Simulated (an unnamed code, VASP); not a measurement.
# CdF2: VASP beside the unnamed code, part 3 of 3

One calculation is typed for both programs; each brings its own data sets. How far apart do they land? The cell is taken from a series of runs on this material, whose earlier steps may have relaxed, scaled, displaced or heated it; both programs get it as it stands.

VASP 6.6.1 and the unnamed code.

So far: Comparison; VASP: zone-centre phonons, PBE, pair 2; the unnamed code: zone-centre phonons, PBE, pair 2; Side by side; What the set-up changes; the unnamed code: zone-centre phonons, PBE, pair 3.

## 10. VASP: zone-centre phonons, PBE, pair 3

Level of this step: PBE; plane waves and PAW (Cd, F) (VASP).

The same cell, functional and mesh now go to VASP, with its own data sets.

INCAR reads:

```
SYSTEM = CdF2
PREC = Accurate
ENCUT = 600
EDIFF = 1E-08
NELM = 120
ISMEAR = 0
SIGMA = 0.01
LREAL = .FALSE.
ALGO = Normal
GGA = PE
NBANDS = 19
LORBIT = 11
LWAVE = .FALSE.
LCHARG = .FALSE.
ISIF = 2
IBRION = 8
LASPH = .TRUE.
GGA_COMPAT = .FALSE.
EFERMI = MIDGAP
NELMDL = -8
KPAR = 2
```

POSCAR reads:

```
CdF2
1.0
    3.6248074890      0.0000000000      0.0000000000
   -1.8124037445      3.1391753693      0.0000000000
    0.0000000000      0.0000000000     27.6000000000
Cd F
1 2
Direct
    0.0000000000      0.0000000000      0.3623188406
    0.3333333333      0.6666666667      0.3967175907
    0.6666666667      0.3333333333      0.3279200905
```

KPOINTS reads:

```
Automatic mesh
0
Gamma
9 9 1
0 0 0
```

The projector-augmented-wave data sets are Cd and F (PBE family, release 64).

Command:

```console
> mpirun -np 2 vasp_std
```

Numbers of over 12 decimals in the logs are rounded to 6 here.

What it wrote:

```text
[... set-up lines as in an earlier step ...]
 entering main loop
       N       E                     dE             d eps       ncg     rms          rms(c)
DAV:   1     0.252216726793E+03    0.25222E+03   -0.10596E+04   504   0.112E+03
DAV:   2     0.201854590717E+02   -0.23203E+03   -0.22661E+03   649   0.262E+02
DAV:   3    -0.121228508523E+02   -0.32308E+02   -0.32241E+02   504   0.112E+02
DAV:   4    -0.126414888800E+02   -0.51864E+00   -0.51827E+00   519   0.166E+01
[...]
DAV:  28    -0.106706745613E+02   -0.13044E-07    0.11208E-10   453   0.571E-05    0.105E-05
DAV:  29    -0.106706745753E+02   -0.14004E-07    0.10899E-10   380   0.400E-05    0.390E-06
DAV:  30    -0.106706745777E+02   -0.24002E-08    0.15940E-10   438   0.129E-05
   1 F= -.10670675E+02 E0= -.10670675E+02  d E =0.000000E+00
 Linear response reoptimize wavefunctions to high precision
DAV:   1    -0.106706745781E+02   -0.37153E-09    0.15704E-10   375   0.114E-05
DAV:   2    -0.106706745781E+02    0.10914E-10    0.17339E-10   444   0.225E-06
 Linear response DOF=           4
 Linear response progress:
[...]
RMM:  10    -0.531139802532E+00   -0.75607E-07    0.19122E-09  2775   0.569E-05    0.276E-06
RMM:  11    -0.531139788722E+00    0.13810E-07    0.92984E-09  2791   0.255E-05    0.168E-06
RMM:  12    -0.531139788538E+00    0.18385E-09    0.14761E-08  2636   0.234E-05    0.532E-07
 first order change of Fermi-energy  -0.98941E-04
 force on displaced ion       2 direction 1 :  -3.522   0.000  -0.000
 Linear response progress:
  Degree of freedom:   4/  4
       N       E                     dE             d eps       ncg     rms          rms(c)
RMM:   1    -0.563919538931E+00   -0.56392E+00    0.60886E-01   892   0.456E+00
RMM:   2    -0.559556454435E+00    0.43631E-02   -0.82640E-03   708   0.681E-01    0.154E-01
RMM:   3    -0.560483103651E+00   -0.92665E-03   -0.61799E-04   801   0.164E-01    0.860E-02
RMM:   4    -0.561404556161E+00   -0.92145E-03   -0.21881E-04   759   0.920E-02    0.159E-02
[...]
RMM:  19    -0.561312524139E+00   -0.18550E-07   -0.13464E-08   866   0.478E-05    0.138E-06
RMM:  20    -0.561312511073E+00    0.13067E-07   -0.97498E-09   833   0.366E-05    0.960E-07
RMM:  21    -0.561312505419E+00    0.56538E-08   -0.10314E-08   807   0.287E-05    0.594E-07
 first order change of Fermi-energy  -0.20120E+01
 force on displaced ion       2 direction 3 :   0.000  -0.000  -4.841
 Linear response finished
```

Parts of OUTCAR (step 10):

```text
  Total       -0.6233645     -0.6233645     -0.0147247     -0.0000000     -0.0000000      0.0000000
  in kB       -3.1801165     -3.1801165     -0.0751185     -0.0000000     -0.0000000      0.0000000
  external PRESSURE =      -2.1451172 kB  Pullay stress =       0.0000000 kB

 POSITION                                       TOTAL-FORCE (eV/Angst)
 -----------------------------------------------------------------------------------
      0.00000      0.00000     10.00000        -0.000000     -0.000000      0.000000
     -0.00000      2.09278     10.94941        -0.000000      0.000000      0.054570
      1.81240      1.04639      9.05059         0.000000     -0.000000     -0.054570
 -----------------------------------------------------------------------------------
    total drift:                               -0.000000     -0.000000      0.000089

[... 2 further parts left out ...]
```

## 11. Side by side

What differs besides the data sets and the points named for the pairs above, as far as they apply: the data sets hold 34 valence electrons in the unnamed code (on its PAW soft_1 files) and 26 in VASP. Total energies have different zeros and are not compared.

The two programs side by side:

```csv
quantity,unnamed code,VASP,difference
optical mode 1 to 2 (cm⁻¹),225.1,232.4,-3.17 %
optical mode 3 to 4 (cm⁻¹),237.4,250.6,-5.28 %
optical mode 5 (cm⁻¹),275.5,277.9,-0.88 %
optical mode 6 (cm⁻¹),288.9,286.4,+0.88 %
```

Modes are paired by rising frequency, not by their patterns, so a pair may set unlike modes beside each other; they are those without the splitting of longitudinal modes. Where the cell holds vacuum, a pressure given here is an average over it and none of the material.

## 12. What came out

```yaml
r_m_s_difference_of_the_optical_zone_centre_modes_each_program_s_sorted_by_frequency_zone_centre_phonons_pbe_pair_1: 8.2 cm⁻¹
difference_in_optical_mode_3_zone_centre_phonons_pbe_pair_1: -5.1 %
r_m_s_difference_of_the_optical_zone_centre_modes_each_program_s_sorted_by_frequency_zone_centre_phonons_pbe_pair_2: 9.3 cm⁻¹
difference_in_optical_mode_4_zone_centre_phonons_pbe_pair_2: -5.3 %
r_m_s_difference_of_the_optical_zone_centre_modes_each_program_s_sorted_by_frequency_zone_centre_phonons_pbe_pair_3: 8.9 cm⁻¹
difference_in_optical_mode_3_to_4_zone_centre_phonons_pbe_pair_3: -5.3 %
```

In words: The r.m.s. difference of the optical zone-centre modes, each program's sorted by frequency is 8.2 cm⁻¹ (zone-centre phonons, PBE, pair 1). The data sets hold unlike numbers of valence electrons (34 in the unnamed code and 26 in VASP), so part of the differences may come from the potentials. Among the rows given in per cent, the largest difference of the zone-centre phonons, PBE, pair 1 pair is in optical mode 3, -5.1 %. Among the rows given in per cent, the largest difference of the zone-centre phonons, PBE, pair 2 pair is in optical mode 4, -5.3 %. Zone-centre phonons, PBE, pair 2, VASP with the data sets Cd_sv_GW and F: the difference in optical mode 1 goes from -3.6 to -0.71 %; the difference in optical mode 2 goes from -4.9 to -0.96 %; the difference in optical mode 3 goes from -4.3 to -1.1 %; the difference in optical mode 4 goes from -5.3 to -1.2 %; the difference in optical mode 5 goes from -0.26 to 0.47 %; the difference in optical mode 6 goes from 0.61 to 1.7 %. Among the rows given in per cent, the largest difference of the zone-centre phonons, PBE, pair 3 pair is in optical mode 3 to 4, -5.3 %. How closely two codes agree says nothing of how well the functional describes the real material.

[Lines on the potential files, build, host, timing and source positions are cut from VASP's logs without a mark.]

[Logs are printed without paths, hosts, clocks, repeated set-up lines and the standing remarks that a program may print on its own settings, such as how far it seeks lower states.]

[Hosts, paths, dates, database ids (printed as entryN), source tags and the programs' standing remarks are cut or masked in the printed files.]

[VASP runs that did not converge can be left out without a line of their own.]
